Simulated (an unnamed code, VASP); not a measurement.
**Y in two plane-wave programs**

One calculation is typed for both programs; each brings its own data sets and cutoff. How far apart do they land? The cell is taken from a series of runs on this material, whose earlier steps may have relaxed or scaled it; both programs get it as it stands.

Main program and level: unnamed code; plane waves, with VASP 6.6.1 beside it; zone-centre phonons at LDA.

**1. The starting structure**

The structure is hexagonal, space group P6_3/mmc (No. 194). Conventional cell: a = 3.542 Å, b = 3.542 Å, c = 5.507 Å, α = 90.00°, β = 90.00°, γ = 120.00°. Nearest to Y lie 12 Y at 3.43 to 3.54 Å.

Structure file:

```xyz
2
Lattice="3.5421 0.0000 0.0000 -1.7710 3.0675 0.0000 0.0000 0.0000 5.5066" Properties=species:S:1:pos:R:3 pbc="T T T"
Y     1.7710    1.0225    4.1299
Y     0.0000    2.0450    1.3766
```

**2. VASP: zone-centre phonons, LDA**

Second derivatives magnify differences that forces hide, and they need a tight electronic threshold.

Lines of VASP's logs that name or quote its potential files are left out.

Contents of INCAR:

```
SYSTEM = Y
PREC = Accurate
ENCUT = 500
EDIFF = 1E-08
NELM = 120
ISMEAR = 1
SIGMA = 0.2
LREAL = .FALSE.
ALGO = Normal
GGA = CA
NBANDS = 17
LASPH = .TRUE.
LORBIT = 11
LWAVE = .FALSE.
LCHARG = .FALSE.
ISIF = 2
IBRION = 8
GGA_COMPAT = .FALSE.
KPAR = 2
```

Contents of POSCAR:

```
Y
1.0
    3.5420824183      0.0000000000      0.0000000000
   -1.7710412091      3.0675333565      0.0000000000
    0.0000000000      0.0000000000      5.5065601118
Y
2
Direct
    0.6666666667      0.3333333333      0.7500000000
    0.3333333333      0.6666666667      0.2500000000
```

Contents of KPOINTS:

```
Automatic mesh
0
Gamma
15 15 8
0 0 0
```

The projector-augmented-wave data sets are Y_sv (LDA family, release 64).

Started as:

```console
> mpirun -np 2 vasp_std
```

Numbers of over 12 decimals in the logs are rounded to 6 here.

The log of the run:

```text
[banner, memory and clock lines left out]
running    2 mpi-ranks, on    1 nodes
 distrk:  each k-point on    1 cores,    2 groups
 distr:  one band on    1 cores,    1 groups

 POSCAR found type information on POSCAR Y
 POSCAR found :  1 types and       2 ions
 LDA part: xc-table for (Slater(with rela. corr.)+CA(PZ))
 , standard interpolation
 POSCAR, INCAR and KPOINTS ok, starting setup
 FFT: planning ... GRIDC
 FFT: planning ... GRID_SOFT
 FFT: planning ... GRID
 WAVECAR not read
 entering main loop
       N       E                     dE             d eps       ncg     rms          rms(c)
DAV:   1     0.868754506552E+02    0.86875E+02   -0.11329E+04  4598   0.121E+03
DAV:   2    -0.706861339003E+01   -0.93944E+02   -0.92590E+02  5769   0.265E+02
DAV:   3    -0.140853096713E+02   -0.70167E+01   -0.69380E+01  8122   0.441E+01
DAV:   4    -0.142611079961E+02   -0.17580E+00   -0.17560E+00  5529   0.714E+00
DAV:   5    -0.142650148130E+02   -0.39068E-02   -0.39063E-02  6707   0.813E-01    0.350E+01
DAV:   6    -0.139533111556E+02    0.31170E+00   -0.39022E-01  4922   0.398E+00    0.216E+01
DAV:   7    -0.139057774153E+02    0.47534E-01   -0.75706E-01  6475   0.490E+00    0.171E+00
DAV:   8    -0.138933751412E+02    0.12402E-01   -0.11955E-01  5760   0.214E+00    0.437E-01
DAV:   9    -0.138934359419E+02   -0.60801E-04   -0.46467E-03  6394   0.472E-01    0.159E-01
DAV:  10    -0.138934101293E+02    0.25813E-04   -0.40965E-04  6725   0.160E-01    0.489E-02
DAV:  11    -0.138934118836E+02   -0.17543E-05   -0.18755E-05  6388   0.303E-02    0.463E-02
DAV:  12    -0.138934113150E+02    0.56861E-06   -0.53416E-06  5392   0.193E-02    0.969E-03
DAV:  13    -0.138934112162E+02    0.98729E-07   -0.29581E-07  6085   0.443E-03    0.878E-04
DAV:  14    -0.138934112189E+02   -0.26930E-08   -0.87859E-09  4065   0.622E-04
   1 F= -.13893411E+02 E0= -.13892960E+02  d E =-.135339E-02
 Linear response reoptimize wavefunctions to high precision
DAV:   1    -0.138934112197E+02   -0.75443E-09   -0.19701E-09  4245   0.318E-04
DAV:   2    -0.138934112197E+02   -0.95497E-11   -0.22272E-10  3149   0.107E-04
 Linear response DOF=           2
 Linear response progress:
  Degree of freedom:   1/  2
       N       E                     dE             d eps       ncg     rms          rms(c)
RMM:   1    -0.260821407445E+00   -0.26082E+00    0.40077E+00 22573   0.107E+01
RMM:   2    -0.247826160814E+00    0.12995E-01   -0.19370E-01 33109   0.199E+00    0.163E-01
RMM:   3    -0.249340930996E+00   -0.15148E-02   -0.15101E-02 38928   0.602E-01    0.787E-02
RMM:   4    -0.249777110483E+00   -0.43618E-03   -0.25352E-03 45330   0.218E-01    0.295E-02
RMM:   5    -0.249852621083E+00   -0.75511E-04   -0.47655E-04 47575   0.949E-02    0.182E-02
RMM:   6    -0.249770986461E+00    0.81635E-04   -0.10031E-04 48089   0.359E-02    0.646E-03
RMM:   7    -0.249719361560E+00    0.51625E-04   -0.99437E-05 48394   0.190E-02    0.207E-03
RMM:   8    -0.249709886026E+00    0.94755E-05   -0.93176E-05 48914   0.101E-02    0.146E-03
RMM:   9    -0.249697095459E+00    0.12791E-04   -0.64903E-05 49029   0.639E-03    0.794E-04
RMM:  10    -0.249691347409E+00    0.57481E-05   -0.46830E-05 48988   0.429E-03    0.319E-04
RMM:  11    -0.249690755292E+00    0.59212E-06   -0.28216E-05 49625   0.316E-03    0.160E-04
RMM:  12    -0.249689515703E+00    0.12396E-05   -0.17403E-05 49253   0.249E-03    0.882E-05
RMM:  13    -0.249689846218E+00   -0.33051E-06   -0.11253E-05 48937   0.207E-03    0.574E-05
RMM:  14    -0.249689723246E+00    0.12297E-06   -0.74212E-06 48727   0.177E-03    0.289E-05
RMM:  15    -0.249689718290E+00    0.49563E-08   -0.51192E-06 49064   0.154E-03    0.438E-05
RMM:  16    -0.249690480400E+00   -0.76211E-06   -0.34246E-06 47313   0.138E-03    0.262E-04
RMM:  17    -0.249690229287E+00    0.25111E-06   -0.23221E-06 48119   0.124E-03    0.275E-04
RMM:  18    -0.249689938602E+00    0.29068E-06   -0.16492E-06 48159   0.112E-03    0.244E-04
RMM:  19    -0.249690007553E+00   -0.68951E-07   -0.11388E-06 47942   0.103E-03    0.292E-04
 first order change of Fermi-energy   0.11968E-04
 force on displaced ion       1 direction 1 :  -1.290   0.000   0.000
 Linear response progress:
  Degree of freedom:   2/  2
       N       E                     dE             d eps       ncg     rms          rms(c)
RMM:   1    -0.304858732864E+00   -0.30486E+00    0.41969E+00  7649   0.107E+01
RMM:   2    -0.295662804200E+00    0.91959E-02   -0.20082E-01 11339   0.196E+00    0.371E-01
RMM:   3    -0.298092232831E+00   -0.24294E-02   -0.14152E-02 12517   0.581E-01    0.173E-01
RMM:   4    -0.298878114956E+00   -0.78588E-03   -0.22762E-03 14669   0.228E-01    0.322E-02
RMM:   5    -0.298778986000E+00    0.99129E-04   -0.41388E-04 15277   0.947E-02    0.218E-02
RMM:   6    -0.298706327849E+00    0.72658E-04   -0.96728E-05 15932   0.422E-02    0.824E-03
RMM:   7    -0.298535830950E+00    0.17050E-03   -0.23217E-05 15640   0.181E-02    0.595E-03
RMM:   8    -0.298515362780E+00    0.20468E-04   -0.11406E-05 15996   0.954E-03    0.129E-03
RMM:   9    -0.298506944166E+00    0.84186E-05   -0.40366E-06 16354   0.516E-03    0.647E-04
RMM:  10    -0.298496575046E+00    0.10369E-04   -0.15674E-06 16226   0.323E-03    0.246E-04
RMM:  11    -0.298498740701E+00   -0.21657E-05    0.31655E-06 16341   0.224E-03    0.165E-04
RMM:  12    -0.298498375112E+00    0.36559E-06    0.61861E-06 16154   0.169E-03    0.180E-04
RMM:  13    -0.298500525015E+00   -0.21499E-05    0.52293E-06 15997   0.140E-03    0.450E-04
RMM:  14    -0.298498516332E+00    0.20087E-05    0.45400E-06 15785   0.119E-03    0.205E-04
RMM:  15    -0.298498195670E+00    0.32066E-06    0.36788E-06 16130   0.101E-03    0.196E-04
RMM:  16    -0.298498214095E+00   -0.18425E-07    0.29877E-06 15930   0.894E-04    0.220E-04
RMM:  17    -0.298498189093E+00    0.25003E-07    0.21901E-06 15941   0.810E-04    0.236E-04
RMM:  18    -0.298498010882E+00    0.17821E-06    0.16668E-06 15975   0.750E-04    0.226E-04
 first order change of Fermi-energy   0.64994E-04
 force on displaced ion       1 direction 3 :   0.000  -0.000  -3.776
 Linear response finished
```

OUTCAR, selected parts (step 2):

```text
ion  position               nearest neighbor table
   1  0.667  0.333  0.750-   2 3.43   2 3.43   2 3.43   2 3.43   2 3.43   2 3.43
   2  0.333  0.667  0.250-   1 3.43   1 3.43   1 3.43   1 3.43   1 3.43   1 3.43

  LATTYP: Found a hexagonal cell.
 ALAT       =     3.5420824183
 C/A-ratio  =     1.5546109496

 Subroutine GETGRP returns: Found 24 space group operations
 (whereof 12 operations were pure point group operations)

The static configuration has the point symmetry D_3d.
 The point group associated with its full space group is D_6h.

 Found    135 irreducible k-points:

   k-points           NKPTS =    135   k-points in BZ     NKDIM =    135   number of bands    NBANDS=     17

   dimension x,y,z NGX =    28 NGY =   28 NGZ =   40
   dimension x,y,z NGXF=    56 NGYF=   56 NGZF=   80

   ENCUT  =  500.0 eV  36.75 Ry    6.06 a.u.   6.46  6.46 10.04*2*pi/ulx,y,z

   NELECT =      22.0000    total number of electrons

 k-points in reciprocal lattice and weights: Automatic mesh
   0.00000000  0.00000000  0.00000000       0.001
   0.06666667  0.00000000  0.00000000       0.003
   0.13333333  0.00000000  0.00000000       0.003
   0.20000000  0.00000000  0.00000000       0.003
   0.26666667  0.00000000  0.00000000       0.003
   0.33333333  0.00000000  0.00000000       0.003
   0.40000000 -0.00000000  0.00000000       0.003
   0.46666667 -0.00000000  0.00000000       0.003
   0.06666667  0.06666667  0.00000000       0.003
[...]
0.33333333  0.26666667  0.50000000       0.007
   0.33333333  0.33333333  0.50000000       0.001

 average (electrostatic) potential at core
       1 -36.9813       2 -36.9813

  Total       -0.0581112     -0.0581112     -0.0523431     -0.0000000      0.0000000      0.0000000
  in kB       -1.5561164     -1.5561164     -1.4016562     -0.0000000      0.0000000      0.0000000
  external PRESSURE =      -1.5046297 kB  Pullay stress =       0.0000000 kB

  energy-cutoff  :      500.00
  volume of cell :       59.83
      direct lattice vectors                 reciprocal lattice vectors
     3.542082418  0.000000000  0.000000000     0.282319800  0.162997413  0.000000000
    -1.771041209  3.067533356  0.000000000     0.000000000  0.325994825  0.000000000
     0.000000000  0.000000000  5.506560112     0.000000000  0.000000000  0.181601577

 POSITION                                       TOTAL-FORCE (eV/Angst)
 -----------------------------------------------------------------------------------
      1.77104      1.02251      4.12992         0.000000      0.000000      0.000000
     -0.00000      2.04502      1.37664        -0.000000     -0.000000      0.000000
 -----------------------------------------------------------------------------------
    total drift:                               -0.000000      0.000000     -0.000000

 Eigenvectors and eigenvalues of the dynamical matrix
 ----------------------------------------------------

   1 f  =    4.556431 THz    28.628897 2PiTHz  151.986162 cm-1    18.843874 meV
             X         Y         Z           dx          dy          dz
      1.771041  1.022511  4.129920     0.000000    0.000000    0.707107
     -0.000000  2.045022  1.376640     0.000000    0.000000   -0.707107

   2 f  =    2.663648 THz    16.736197 2PiTHz   88.849748 cm-1    11.015960 meV
             X         Y         Z           dx          dy          dz
      1.771041  1.022511  4.129920     0.647534    0.284076    0.000000
     -0.000000  2.045022  1.376640    -0.647534   -0.284076    0.000000

   3 f  =    2.663648 THz    16.736197 2PiTHz   88.849748 cm-1    11.015960 meV
             X         Y         Z           dx          dy          dz
      1.771041  1.022511  4.129920    -0.284076    0.647534    0.000000
     -0.000000  2.045022  1.376640     0.284076   -0.647534    0.000000

   4 f  =    0.000000 THz     0.000000 2PiTHz    0.000002 cm-1     0.000000 meV
             X         Y         Z           dx          dy          dz
      1.771041  1.022511  4.129920     0.686017   -0.171410    0.000000
     -0.000000  2.045022  1.376640     0.686017   -0.171410    0.000000

   5 f  =    0.000000 THz     0.000000 2PiTHz    0.000000 cm-1     0.000000 meV
             X         Y         Z           dx          dy          dz
      1.771041  1.022511  4.129920     0.000000    0.000000    0.707107
     -0.000000  2.045022  1.376640     0.000000    0.000000    0.707107

   6 f/i=    0.000000 THz     0.000000 2PiTHz    0.000000 cm-1     0.000000 meV
             X         Y         Z           dx          dy          dz
      1.771041  1.022511  4.129920    -0.171410   -0.686017    0.000000
     -0.000000  2.045022  1.376640    -0.171410   -0.686017    0.000000

 ELASTIC MODULI CONTR FROM IONIC RELAXATION (kBar)
 Direction    XX          YY          ZZ          XY          YZ          ZX
 --------------------------------------------------------------------------------
 XX         -43.8448     43.8448     -0.0000     -0.0000      0.0000     -0.0000
 YY          43.8448    -43.8448      0.0000     -0.0000     -0.0000      0.0000
 ZZ          -0.0000      0.0000     -0.0000      0.0000     -0.0000      0.0000
 XY          -0.0000     -0.0000      0.0000    -43.8448     -0.0000      0.0000
 YZ           0.0000     -0.0000     -0.0000     -0.0000     -0.0000      0.0000
 ZX          -0.0000      0.0000      0.0000      0.0000      0.0000     -0.0000
 --------------------------------------------------------------------------------
```

Energies printed during the response cycles are not total energies of the cell.

**3. The unnamed code: zone-centre phonons, LDA**

The unnamed code runs on its PAW soft_1 files.

The same cell, functional (in two slightly different forms), mesh and smearing now go to the unnamed code, which takes its cutoff from its data sets.

Contents of input.yaml:

```yaml
crystal:
  lattice:
    - [3.5420824183, 0.0, 0.0]
    - [-1.7710412091, 3.0675333565, 0.0]
    - [0.0, 0.0, 5.5065601118]
  atoms:
    - { symbol: "Y", position: [0.6666666667, 0.3333333333, 0.75] }
    - { symbol: "Y", position: [0.3333333333, 0.6666666667, 0.25] }
kpoints:
  mp_grid: { grid: [15, 15, 8] }
hamiltonian:
  xc: lda
  pseudopotentials: { kind: paw, paw: { folder: soft_1 }, xc_functional: pbe }
scf:
  occupations: { method: methfessel_paxton, width: 0.2 }
output:
  eigenvalues: true
phonons:
  method: dfpt
```

Started as:

```console
> dft run input.yaml --threads 8 --pin off --max-ram 16384MiB --backend cpu --events-out ev --progress --plain --runs-dir out
```

The log of the run:

```text
zone centre: on kpoints.mp_grid the ground state, and the responses unless they are solved on pairs of k-points, stand on 320 of the mesh's 1800 k-points, reduced under 4 symmetry operations, with k and −k counted as one. Each operation leaves every solved displacement unchanged or reverses it
Engine: dft, x86_64-unknown-linux-gnu
Pseudopotentials: kind: paw
Pseudopotential: Y, paw, valence charge 11, recommended cutoff 420 eV (normal), soft_1/Y.paw
Functional definition: SPW92
  exchange = slater_x
  correlation = pw_c
Crystal: 2 atoms, lattice volume = 59.831 Å³
Basis set: ecut = 420 eV, 1153 PW (Γ), exchange–correlation on 48×48×80 points (8 copies of the dense FFT grid, shifted against one another)
Bands: 15, of which v1, the nominal top of the filled ones, is band 11 counted from 1 (10 counted from 0)
Symmetry: 24 space group operations
k-points: 320 of 1800 (irreducible under 4 space group operations, time reversal used)
Non-local potential: Y, projectors of the file, l = 0: 3, l = 1: 2, l = 2: 2, l = 3: 1
PAW form: soft (Blöchl's): semilocal exchange-correlation on the pseudo side does not see the compensation charge
PAW frozen core: Y, regenerated for the run's functional, and the local potential with it (the file was generated under x = pbe(κ = 0.804, μ = 0.219515), c = pbe(β = 0.066725))
PAW one-centre angular grid: Y, 590 points (default); XC on 64 Gauss nodes
Initial density: superposition of atomic densities (chi_scale 0.1, normalization cell)
Initial wavefunctions: pseudopotential atomic-orbital guess
Functional: x = slater, c = lda
SCF iter   1: F=—  HF=-7491.202081 eV  |F-HF|=—  |Δ(HF+E_count)|=         —  Δρ=1.22e-2  dr2=1.39e-1  ethr=3.10e-3  ⟨swp⟩=4.5  Hψ=20432  notcnv=0
preconditioner: auto → Kerker (q_TF=auto, 2.309 Å⁻¹)  [metal: Δε(μ)=0.010 eV  Ē_g=2.697 eV  σ=0.200 eV  W_gap=0.04  n_scr=10 (ndim 8)  ℏωp=11.8 eV  f_vac=0.000  D(μ)=3.63/eV (n_scr^D=34)]
SCF iter   2: F=—  HF=-7491.170842 eV  |F-HF|=—  |Δ(HF+E_count)|=   3.12e-2  S|Δr|=    0.00e0  Δρ=7.73e-3  dr2=5.48e-2  ethr=6.31e-4  ⟨swp⟩=1.0  Hψ=7360  notcnv=0
SCF iter   3: F=—  HF=-7491.151598 eV  |F-HF|=—  |Δ(HF+E_count)|=   1.92e-2  S|Δr|=    0.00e0  Δρ=1.04e-3  dr2=7.07e-4  ethr=2.49e-4  ⟨swp⟩=2.9  Hψ=8384  notcnv=0
SCF iter   4: F=—  HF=-7491.151554 eV  |F-HF|=—  |Δ(HF+E_count)|=   4.39e-5  S|Δr|=    0.00e0  Δρ=2.07e-4  dr2=2.13e-5  ethr=3.21e-6  ⟨swp⟩=2.2  Hψ=6362  notcnv=0
SCF iter   5: F=—  HF=-7491.151551 eV  |F-HF|=—  |Δ(HF+E_count)|=   3.93e-6  S|Δr|=    0.00e0  Δρ=3.78e-5  dr2=6.06e-7  ethr=9.69e-8  ⟨swp⟩=2.1  Hψ=8304  notcnv=0
SCF iter   6: F=—  HF=-7491.151550 eV  |F-HF|=—  |Δ(HF+E_count)|=   3.48e-8  S|Δr|=    0.00e0  Δρ=6.70e-6  dr2=1.47e-8  ethr=2.75e-9  ⟨swp⟩=1.0  Hψ=4800  notcnv=0
SCF iter   7: F=—  HF=-7491.151550 eV  |F-HF|=—  |Δ(HF+E_count)|=   3.15e-9  S|Δr|=    0.00e0  Δρ=1.31e-6  dr2=7.57e-10  ethr=6.68e-11  ⟨swp⟩=2.3  Hψ=8416  notcnv=0
SCF iter   8: F=-7491.151550 eV  HF=-7491.151550 eV  |F-HF|=1.82e-12  |Δ(HF+E_count)|=  1.20e-10  S|Δr|=    0.00e0  Δρ=1.15e-7  dr2=6.38e-12  ethr=1.00e-12  ⟨swp⟩=5.0  Hψ=21868  notcnv=0
SCF 1 converged in 8 iterations: F = -7491.151550 eV  dr2 = 6.38e-12
  greatest PAW one-centre occupation: 0.992 electrons in one spin orbital (limit 2), on the Y atom at site 1 (counted from 0), in its partial waves of l = 0
DFPT response loops at Γ: preconditioner auto → Kerker (q_TF=auto, 2.309 Å⁻¹) (partly filled bands, converged f_vac=0.000); β = 1.00, the filter's whole step (`scf.mixing.beta` (0.50) is not read by the response loops under this deck's `scf.mixing.preconditioner`; to damp them name `kerker` or `kerker_dos`, under which they read `scf.mixing.beta`, and type it under 1.00, their step now; both keys bind the ground state too); Broyden in place of MSR1
SCF converged after 8 iterations
Stability not checked: this state was not tested for a lower state beside it, because cold or Methfessel-Paxton smearing, or corrected tetrahedra, fill the levels in a way that the test cannot read (fill_not_monotonic; see scf.lower_state_search)
Free energy (F): -7491.151550 eV
Harris-Foulkes:  -7491.151550 eV  (|F-HF|=1.82e-12)
Internal energy: -7491.150144 eV  (E = F + TS)
E sigma→0 (E₀):  -7491.151199 eV
Entropy (-TS):   -0.001407 eV (-0.703 meV/atom)
Fermi energy:    10.221780 eV
--- Per-component energies (eV) ---
  E_band       = -219.690429
  E_kinetic    = 634.234719
  E_local      = -1145.092459  (includes V_loc(G=0)·N_el)
  E_nonlocal   = 62.173793
  E_hartree    = 361.311847
  E_xc         = -354.248527
  E_vxc        = -410.337404  (∫ρ·V_xc dr)
  E_paw        = -5429.704423  (= ΣΔE_a)
  E_vpaw       = -83.292829  (= ΣTr[D̂ρ^β])
  E_aug_tail   = 0.000046  (compensation charges beyond the density's cutoff)
  E_ewald      = -1620.484308
  E_core_change = 0.659170  (= ΣΔE_core)
  E_smearing   = -0.001407  (= −TS)
  E_closure    = -0.000000  (closes the sum)
  Σ components = -7491.151550   (vs F -7491.151550, Δ=0.00e0)
--- Band table (eV; the first three rows and the last of 320) ---
  k-point 0: bands = [... 7 lower, -11.7374, 5.4420, 8.2164, 11.5487, 11.9791, 11.9791, 12.4044, 12.6746]
  k-point 1: bands = [... 7 lower, -11.7717, 5.5575, 8.1727, 11.3985, 11.9062, 11.9062, 12.2929, 12.5695]
  k-point 2: bands = [... 7 lower, -11.8101, 5.8902, 7.9893, 11.1300, 11.8038, 11.8038, 11.9919, 12.3276]
  k-point 319: bands = [... 7 lower, -11.8926, 8.8299, 8.8299, 10.3869, 10.3869, 11.0073, 11.0073, 12.8563]
--- Phonons (Γ-DFPT): 2 representative perturbations + reference, on 320 of 1800 k-points (Σ response iterations 6) ---
  k mesh reduced under 4 symmetry operations, with k and −k counted as one. Each operation leaves every solved displacement unchanged or reverses it
  ASR residual: 2.915e-5 → 0.000e0 eV/Å²; symmetrization residual: 1.618e-10 eV/Å²
  ASR residual per site (eV/Å²): 2.91e-5 2.91e-5
  Γ frequencies (cm⁻¹): 0.00 0.00 0.00 88.98 88.98 152.91
  non-analytic LO–TO correction: not included (Born effective charges unavailable; polar crystals: no LO–TO splitting at Γ)
```

The job ended after 15 s (8 threads of Intel Xeon at 2.70GHz, shared host; peak memory 1.1 GiB).

In the SCF lines HF is the Harris–Foulkes energy and dr2 the Hartree energy of the density residual, in eV; the loop may stop once dr2 is under the threshold and the program's other checks hold. Hψ counts applications of the Hamiltonian.

**4. Comparison**

Known differences besides the PAW data sets themselves: the two LDA forms differ slightly; the cutoff is 420 eV in the unnamed code and 500 eV in VASP; the unnamed code makes its cores anew for this functional, VASP keeps those of its LDA data sets. Total energies have different zeros and are not compared.

Compared:

| quantity | unnamed code | VASP | difference |
| --- | --- | --- | --- |
| mode 4 to 5 (cm⁻¹) | 89.0 | 88.8 | +0.15 % |
| mode 6 (cm⁻¹) | 152.9 | 152.0 | +0.61 % |

**5. Outcome**

- difference in mode 6 (zone-centre phonons, LDA): 0.61 %

**Reading.** The difference in mode 6 is 0.61 % (zone-centre phonons, LDA), within the 3 % picked in this series as the mark of a large difference. Differences of this kind measure data sets and numerical settings, not the functional's error against experiment.

[Lines on the potential files, build, host, timing and source positions are cut from VASP's logs without a mark.]

[Logs are printed without paths, hosts, clocks, repeated set-up lines and the standing remarks that a program may print on its own settings, such as how far it seeks lower states.]

[Hosts, paths, dates, database ids (printed as entryN), source tags and the programs' standing remarks are cut or masked in the printed files.]
